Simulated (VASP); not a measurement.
# From one sheet to two: 1T-CdCl2 monolayer, part 2 of 6

What are the lattice, gap and band positions of 1T-CdCl2 monolayer, and what does a second sheet change?

VASP 6.6.1, plane waves and PAW; the level of theory is named at each step.

So far, gap on the k-mesh (eV): step 2 (relaxing the monolayer) 3.89.

### Step 3. A second relaxation

Level of this step: optB86b-vdW; plane waves and PAW (Cd, Cl) (VASP).

The plane waves were chosen for the start cell, so the relaxation is repeated from its end.

Contents of INCAR:

```
SYSTEM = CdCl2
PREC = Normal
ENCUT = 360
EDIFF = 1E-06
NELM = 120
ISMEAR = 0
SIGMA = 0.03
LREAL = .FALSE.
ALGO = Normal
GGA = MK
AGGAC = 0
LUSE_VDW = .TRUE.
PARAM1 = 0.1234
PARAM2 = 1
LASPH = .TRUE.
NBANDS = 19
LORBIT = 11
LWAVE = .FALSE.
LCHARG = .FALSE.
KPAR = 4
IBRION = 2
NSW = 30
ISIF = 3
EDIFFG = -0.015
POTIM = 0.4
IDIPOL = 3
LDIPOL = .TRUE.
DIPOL = 0.5 0.5 0.5
LATTICE_CONSTRAINTS = .TRUE. .TRUE. .FALSE.
```

Contents of POSCAR:

```
CdCl2
1.0
    3.8131760161      0.0000000000      0.0000000000
   -1.9065880081      3.3023072991      0.0000000000
    0.0000000000      0.0000000000     22.0000000000
Cd Cl
1 2
Direct
    0.0000000000      0.0000000000      0.5000000000
    0.3333333333      0.6666666667      0.4328971676
    0.6666666667      0.3333333333      0.5671028324
```

Contents of KPOINTS:

```
Automatic mesh
0
Gamma
9 9 1
0 0 0
```

Potentials, in the order of the species: Cd and Cl (PBE family, release 64).

Run with:

```console
$ mpirun -np 4 vasp_std
```

What it wrote:

```text
[banner, memory and clock lines left out]
running    4 mpi-ranks, on    1 nodes
 distrk:  each k-point on    1 cores,    4 groups
 distr:  one band on    1 cores,    1 groups

 POSCAR found type information on POSCAR CdCl
 POSCAR found :  2 types and       3 ions
 [... a notice as in an earlier step ...]

 [... a notice as in an earlier step ...]

 LDA part: xc-table for (Slater+PW92), standard interpolation
 POSCAR, INCAR and KPOINTS ok, starting setup
 FFT: planning ... GRIDC
 FFT: planning ... GRID_SOFT
 FFT: planning ... GRID
 WAVECAR not read
 entering main loop
       N       E                     dE             d eps       ncg     rms          rms(c)
DAV:   1     0.184580788342E+03    0.18458E+03   -0.81985E+03   480   0.764E+02
DAV:   2     0.190408858172E+02   -0.16554E+03   -0.15979E+03   647   0.208E+02
DAV:   3    -0.122236980571E+01   -0.20263E+02   -0.20200E+02   513   0.761E+01
DAV:   4    -0.164699850148E+01   -0.42463E+00   -0.42442E+00   579   0.121E+01
DAV:   5    -0.165327655573E+01   -0.62781E-02   -0.62774E-02   610   0.145E+00    0.774E+00
DAV:   6    -0.105185478352E+01    0.60142E+00   -0.12665E+00   646   0.133E+01    0.654E+00
DAV:   7    -0.101397910255E+01    0.37876E-01   -0.40620E-01   602   0.458E+00    0.281E+00
DAV:   8    -0.101137128670E+01    0.26078E-02   -0.75242E-02   578   0.306E+00    0.735E-01
DAV:   9    -0.101109643217E+01    0.27485E-03   -0.45219E-03   542   0.867E-01    0.233E-01
DAV:  10    -0.101196844090E+01   -0.87201E-03   -0.13370E-03   495   0.248E-01    0.563E-02
DAV:  11    -0.101240309957E+01   -0.43466E-03   -0.28932E-04   566   0.198E-01    0.519E-02
DAV:  12    -0.101309126735E+01   -0.68817E-03   -0.35702E-04   538   0.988E-02    0.176E-02
DAV:  13    -0.101346781891E+01   -0.37655E-03   -0.12047E-04   570   0.569E-02    0.897E-03
DAV:  14    -0.101392683455E+01   -0.45902E-03   -0.30102E-04   531   0.618E-02    0.754E-03
DAV:  15    -0.101397313276E+01   -0.46298E-04   -0.87334E-06   623   0.153E-02    0.308E-03
DAV:  16    -0.101406312278E+01   -0.89990E-04   -0.31608E-05   551   0.184E-02    0.394E-03
DAV:  17    -0.101407608669E+01   -0.12964E-04   -0.56363E-07   510   0.511E-03    0.242E-03
DAV:  18    -0.101412018535E+01   -0.44099E-04   -0.43920E-06   545   0.177E-02    0.606E-04
DAV:  19    -0.101412706901E+01   -0.68837E-05   -0.33401E-07   483   0.524E-03    0.998E-04
DAV:  20    -0.101412872488E+01   -0.16559E-05   -0.50393E-08   459   0.190E-03    0.653E-04
DAV:  21    -0.101412989817E+01   -0.11733E-05   -0.49974E-08   435   0.170E-03    0.407E-04
DAV:  22    -0.101412997509E+01   -0.76927E-07   -0.47129E-09   443   0.602E-04
   1 F= -.10141300E+01 E0= -.10141300E+01  d E =-.101413E+01
 curvature:   0.00 expect dE= 0.000E+00 dE for cont linesearch  0.000E+00
 trial: gam= 0.00000 g(F)=  0.471E-05 g(S)=  0.523E-04 ort = 0.000E+00 (trialstep = 0.100E+01)
 search vector abs. value=  0.570E-04
 bond charge predicted
       N       E                     dE             d eps       ncg     rms          rms(c)
DAV:   1    -0.101448303250E+01   -0.35313E-03   -0.83038E-03   495   0.827E-01    0.125E-01
DAV:   2    -0.101422132325E+01    0.26171E-03   -0.66179E-04   474   0.266E-01    0.441E-02
DAV:   3    -0.101418704561E+01    0.34278E-04   -0.75701E-05   496   0.715E-02    0.353E-02
DAV:   4    -0.101417401817E+01    0.13027E-04   -0.86748E-06   502   0.244E-02    0.736E-03
DAV:   5    -0.101417153482E+01    0.24833E-05   -0.15407E-06   447   0.101E-02    0.223E-03
DAV:   6    -0.101417149295E+01    0.41867E-07   -0.16884E-07   373   0.370E-03
   2 F= -.10141715E+01 E0= -.10141715E+01  d E =-.415179E-04
 trial-energy change:   -0.000042  1 .order   -0.000043   -0.000057   -0.000030
 step:   2.0786(harm=  2.0786)  dis= 0.00063  next Energy=    -1.014189 (dE=-0.593E-04)
 reached required accuracy - stopping structural energy minimisation
```

It took 2 min on 4 MPI ranks of AMD EPYC 7R43, shared host; peak memory 1.5 GiB; 8 min of CPU time.

OUTCAR, selected parts (step 3):

```text
  LATTYP: Found a hexagonal cell.
 ALAT       =     3.8131760161
 C/A-ratio  =     5.7694687859

The static configuration has the point symmetry D_3d.

 Found     12 irreducible k-points:

   ENCUT  =  360.0 eV  26.46 Ry    5.14 a.u.   5.90  5.90 34.04*2*pi/ulx,y,z

   NELECT =      26.0000    total number of electrons

 dipolmoment           0.000000      0.000000     -0.000000 electrons x Angstroem

 E-fermi :  -5.8531

 k-point     1 :       0.0000    0.0000    0.0000
  band No.  band energies     occupation
    ...
      9      -6.7621      2.00000
     10      -6.5488      2.00000
     11      -6.5487      2.00000
     12      -6.0196      2.00000
     13      -6.0195      2.00000
     14      -2.1325      0.00000
     15       0.2102      0.00000
     16       1.2185      0.00000
     17       1.2476      0.00000
     18       1.8615      0.00000
    ...

 k-point     2 :       0.1111    0.0000    0.0000
  band No.  band energies     occupation
    ...
      9      -6.8487      2.00000
     10      -6.7017      2.00000
     11      -6.6401      2.00000
     12      -6.2881      2.00000
     13      -6.0398      2.00000
     14      -1.8115      0.00000
     15       0.5996      0.00000
     16       1.3176      0.00000
     17       1.4288      0.00000
     18       1.9798      0.00000
    ...

Total vdW correction in eV:      5.4742718

  Total        0.0188197      0.0188197     -0.1928815     -0.0000000      0.0000000      0.0000000
  in kB        0.1087157      0.1087157     -1.1142186     -0.0000000      0.0000000      0.0000000
  external PRESSURE =      -0.2989291 kB  Pullay stress =       0.0000000 kB

  energy-cutoff  :      360.00
  volume of cell :      277.35
      direct lattice vectors                 reciprocal lattice vectors
     3.815388000 -0.000000000  0.000000000     0.262096542  0.151321509  0.000000000
    -1.907694000  3.304222934  0.000000000     0.000000000  0.302643018  0.000000000
     0.000000000  0.000000000 22.000000000     0.000000000  0.000000000  0.045454545

 POSITION                                       TOTAL-FORCE (eV/Angst)
 -----------------------------------------------------------------------------------
      0.00000     -0.00000     11.00000        -0.000000      0.000000      0.000000
     -0.00000      2.20282      9.52404         0.000000      0.000000      0.012866
      1.90769      1.10141     12.47596        -0.000000     -0.000000     -0.012866
 -----------------------------------------------------------------------------------
    total drift:                               -0.000000     -0.000000     -0.000000

  FREE ENERGIE OF THE ION-ELECTRON SYSTEM (eV)
  ---------------------------------------------------
  free  energy   TOTEN  =        -1.0141714930 eV

  energy  without entropy=       -1.0141714930  energy(sigma->0) =       -1.01417149

Total vdW correction in eV:      5.4742759

 vacuum level on the upper side and lower side of the slab         1.769         1.769

 total charge
# of ion       s       p       d       tot
------------------------------------------
    1        0.334   0.238   9.610  10.181
    2        1.609   3.490   0.000   5.099
    3        1.609   3.490   0.000   5.099
--------------------------------------------------
tot          3.551   7.218   9.610  20.379

[... 4 parts as in an earlier step ...]

[... 7 further parts left out ...]
```

Little changed from the start: no atom moved by 0.005 Å and no cell edge by 0.1 %.

Numbers from this step:

```yaml
electronic_cycles: 28
free_energy_toten: -1.014 eV
fermi_energy: -5.853 eV
gap_on_the_k_mesh: 3.887 eV
least_direct_gap_on_the_k_mesh: 3.887 eV
```

The run ended after 2 ionic steps, 0.000 eV below its first step, once forces and stress met EDIFFG = -0.015.

(Part 2 of 6 ends here.)

[Lines on the potential files, build, host, timing and source positions are cut from VASP's logs without a mark.]

[Logs are printed without paths, hosts, clocks, repeated set-up lines and the standing remarks that a program may print on its own settings, such as how far it seeks lower states.]

[Hosts, paths, dates, database ids (printed as entryN), source tags and the programs' standing remarks are cut or masked in the printed files.]

[Runs that stopped without an error message from VASP are left out.]

[In band tables of VASP the shares of atoms and orbitals are scaled to a sum of 1 inside the atoms' spheres.]
